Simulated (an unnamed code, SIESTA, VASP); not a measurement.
**Mn3Ge (P1, 4 atoms in the cell) computed with different codes at matched settings**

Self-consistent single point, at a second geometry (atoms moved at random). First geometry:

```yaml
crystal:
  lattice:
    - [0.00000, 2.88244, 2.88244]
    - [2.88244, 0.00000, 2.88244]
    - [2.88244, 2.88244, 0.00000]
  atoms:
    - { symbol: Mn, position: [0.25000, 0.25000, 0.25000] }
    - { symbol: Mn, position: [0.75000, 0.75000, 0.75000] }
    - { symbol: Mn, position: [0.50000, 0.50000, 0.50000] }
    - { symbol: Ge, position: [0.00000, 0.00000, 0.00000] }
```
(This cell is cubic, Fm-3m.)

Second geometry:
```yaml
crystal:
  lattice:
    - [0.00000, 2.88244, 2.88244]
    - [2.88244, 0.00000, 2.88244]
    - [2.88244, 2.88244, 0.00000]
  atoms:
    - { symbol: Mn, position: [0.25095, 0.24876, 0.25247] }
    - { symbol: Mn, position: [0.73952, 0.75742, 0.75286] }
    - { symbol: Mn, position: [0.50856, 0.50691, 0.48990] }
    - { symbol: Ge, position: [0.00097, 0.98692, 0.00478] }
```
(All runs started spin-polarised, at both geometries.)

Shared settings, as the unnamed code writes them: kpoints.mp_grid.grid = 7 7 7; scf.occupations.method = fermi_dirac; scf.occupations.width = 0.1 eV. Potentials and cutoffs stand in the table.

```csv
code,model,ΔF from the first geometry (meV/atom),pressure (GPa),largest force (eV/Å),size of the net moment (μB/atom),cutoff
SIESTA,"LDA PW92, numerical atomic orbitals DZP, PseudoDojo LDA standard norm-conserving potentials (rewritten from UPF to PSML)",7.9,-16.04,0.572,0.27,grid 350 Ry
VASP,"LDA (PZ), VASP's LDA PAW potentials (set 64)",6.2,-18.99,0.490,0.29,300 eV
unnamed code,"LDA (PW92), PAW files made with PBE",6.3,-17.37,0.488,0.28,default
```

Size of the force on each atom (eV/Å): Sizes of forces hide their directions.

| code | Mn1 | Mn2 | Mn3 | Ge4 |
|---|---|---|---|---|
| SIESTA | 0.162 | 0.459 | 0.320 | 0.572 |
| VASP | 0.142 | 0.410 | 0.232 | 0.490 |
| unnamed code | 0.136 | 0.414 | 0.253 | 0.488 |

On the unnamed code's run: it ended ferrimagnetic at both geometries (at the second: Mn1 -0.71, Mn2 -0.71, Mn3 2.43 μB). This is the order reached from the spin-polarised start; others were not searched systematically. The program warned that a starting moment was not kept.

The spread over the programs that give each value: ΔF from the first geometry within 1.7 meV/atom; pressure within 2.95 GPa; largest force within 0.084 eV/Å; size of the net moment within 0.02 μB/atom.

SIESTA uses small atom-centred bases, whose incompleteness enters pressures, forces and empty levels differently from a plane-wave cutoff. The unnamed code's pressure is given at a fixed set of plane waves, as the other plane-wave codes print theirs; with its correction for the finite basis it is -17.12 GPa (the shift of 0.25 GPa shows how far the cutoff is from converged). The same LDA comes in different parametrisations, which differ slightly. In the pressure, SIESTA (by 2.14) lies more than 1 GPa from the median of the plane-wave programs. In the force vectors, SIESTA (by 0.082) lies more than 0.08 eV/Å from the median of the plane-wave programs.

VASP's run is marked for a possible Pulay error in its stress at this cutoff; no cutoff test was made.

The starting cell comes from a database of computed structures (which also holds hypothetical and non-ambient phases and stackings), without a prior relaxation at this level. For this run, on top of that: atoms moved at random.

Keys are those of the unnamed code.
